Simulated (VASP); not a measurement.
OSZICAR of a VASP run on MgF2 (rutile):

File OSZICAR:
```
       N       E                     dE             d eps       ncg     rms          rms(c)
DAV:   1     0.220024387936E+03    0.22002E+03   -0.20596E+04  1240   0.176E+03
DAV:   2    -0.242941741622E+02   -0.24432E+03   -0.23588E+03  1540   0.372E+02
DAV:   3    -0.342215872911E+02   -0.99274E+01   -0.99108E+01  1408   0.763E+01
DAV:   4    -0.342862914965E+02   -0.64704E-01   -0.64690E-01  1396   0.690E+00
DAV:   5    -0.342866395964E+02   -0.34810E-03   -0.34809E-03  1368   0.519E-01    0.925E+00
DAV:   6    -0.320783195493E+02    0.22083E+01   -0.86076E+00  1368   0.233E+01    0.285E+00
DAV:   7    -0.320754301966E+02    0.28894E-02   -0.12028E-01  1304   0.248E+00    0.181E+00
DAV:   8    -0.320903444369E+02   -0.14914E-01   -0.31794E-02  1328   0.233E+00    0.175E-01
DAV:   9    -0.320905775233E+02   -0.23309E-03   -0.29327E-03  1416   0.430E-01    0.659E-02
DAV:  10    -0.320907550024E+02   -0.17748E-03   -0.16180E-04  1316   0.117E-01    0.132E-02
DAV:  11    -0.320907544161E+02    0.58627E-06   -0.19170E-05  1392   0.364E-02    0.375E-03
DAV:  12    -0.320907545636E+02   -0.14750E-06   -0.27453E-06  1092   0.142E-02
   1 F= -.21515037E+02 E0= -.21515037E+02  d E =-.215150E+02
       N       E                     dE             d eps       ncg     rms          rms(c)
DAV:   1    -0.334920197492E+02   -0.14013E+01   -0.41343E+01  1272   0.635E+01    0.121E+01
DAV:   2    -0.313204118540E+02    0.21716E+01   -0.85701E+00  1312   0.245E+01    0.199E+00
DAV:   3    -0.312813895018E+02    0.39022E-01   -0.13391E-01  1252   0.297E+00    0.779E-01
DAV:   4    -0.312674975533E+02    0.13892E-01   -0.11997E-02  1372   0.118E+00    0.119E-01
DAV:   5    -0.312675385371E+02   -0.40984E-04   -0.66367E-04  1336   0.202E-01    0.395E-02
DAV:   6    -0.312675506583E+02   -0.12121E-04   -0.12373E-05  1364   0.319E-02    0.360E-03
DAV:   7    -0.312675508921E+02   -0.23376E-06   -0.13308E-06   824   0.997E-03
   2 F= -.21545595E+02 E0= -.21545595E+02  d E =-.305576E-01
       N       E                     dE             d eps       ncg     rms          rms(c)
DAV:   1    -0.321055445055E+02   -0.83799E+00   -0.77769E+00  1276   0.271E+01    0.523E+00
DAV:   2    -0.316956841823E+02    0.40986E+00   -0.16283E+00  1304   0.107E+01    0.797E-01
DAV:   3    -0.316882146385E+02    0.74695E-02   -0.22038E-02  1216   0.121E+00    0.301E-01
DAV:   4    -0.316855410361E+02    0.26736E-02   -0.25664E-03  1392   0.554E-01    0.512E-02
DAV:   5    -0.316855340975E+02    0.69386E-05   -0.21491E-04  1324   0.121E-01    0.187E-02
DAV:   6    -0.316855299154E+02    0.41821E-05   -0.10685E-05  1360   0.282E-02    0.129E-03
DAV:   7    -0.316855299590E+02   -0.43623E-07   -0.20367E-07   736   0.392E-03
   3 F= -.21597627E+02 E0= -.21597627E+02  d E =-.825892E-01
       N       E                     dE             d eps       ncg     rms          rms(c)
DAV:   1    -0.316761949605E+02    0.93350E-02   -0.52136E-03  1276   0.704E-01    0.136E-01
DAV:   2    -0.316759194919E+02    0.27547E-03   -0.11024E-03  1304   0.279E-01    0.208E-02
DAV:   3    -0.316759146853E+02    0.48066E-05   -0.14361E-05  1224   0.310E-02    0.814E-03
DAV:   4    -0.316759131323E+02    0.15530E-05   -0.15704E-06   848   0.138E-02    0.123E-03
DAV:   5    -0.316759132757E+02   -0.14346E-06   -0.11567E-07   624   0.324E-03
   4 F= -.21597610E+02 E0= -.21597610E+02  d E =-.825726E-01
       N       E                     dE             d eps       ncg     rms          rms(c)
DAV:   1    -0.316732833622E+02    0.26298E-02   -0.22943E-01  1200   0.448E+00    0.184E-01
DAV:   2    -0.316733360277E+02   -0.52666E-04   -0.45479E-03  1368   0.594E-01    0.102E-01
DAV:   3    -0.316731473179E+02    0.18871E-03   -0.14383E-04  1364   0.146E-01    0.274E-02
DAV:   4    -0.316731347531E+02    0.12565E-04   -0.42728E-05  1348   0.665E-02    0.563E-03
DAV:   5    -0.316731348253E+02   -0.72278E-07   -0.20646E-06  1100   0.131E-02
   5 F= -.21598011E+02 E0= -.21598011E+02  d E =-.400527E-03
       N       E                     dE             d eps       ncg     rms          rms(c)
DAV:   1    -0.316736595387E+02   -0.52479E-03   -0.57368E-03  1200   0.707E-01    0.296E-02
DAV:   2    -0.316736604494E+02   -0.91074E-06   -0.11081E-04  1364   0.928E-02    0.165E-02
DAV:   3    -0.316736556434E+02    0.48061E-05   -0.37235E-06  1232   0.235E-02    0.424E-03
DAV:   4    -0.316736553440E+02    0.29935E-06   -0.10112E-06   644   0.105E-02
   6 F= -.21598025E+02 E0= -.21598025E+02  d E =-.415171E-03
```

Task: Which electronic solver shows in the log?

Result: It is blocked Davidson (ALGO = Normal, or the opening steps of other solvers). The INCAR had ALGO = Normal.

Task: Can the final energy be trusted as converged?

Result: Self-consistency was reached. It stopped with EDIFF = 1E-6, NELM = 100, NSW = 40 and EDIFFG = -0.02 after 6 ionic steps (PBEsol GGA, plane waves, VASP's PBE PAW potentials (set 64)). Energy and stress use the plane-wave basis of the starting cell.

The compound is MgF2 in the rutile structure. This run relaxes it under an external pressure of 30 GPa. Symmetry was kept, so distortions that lower it aren't found.
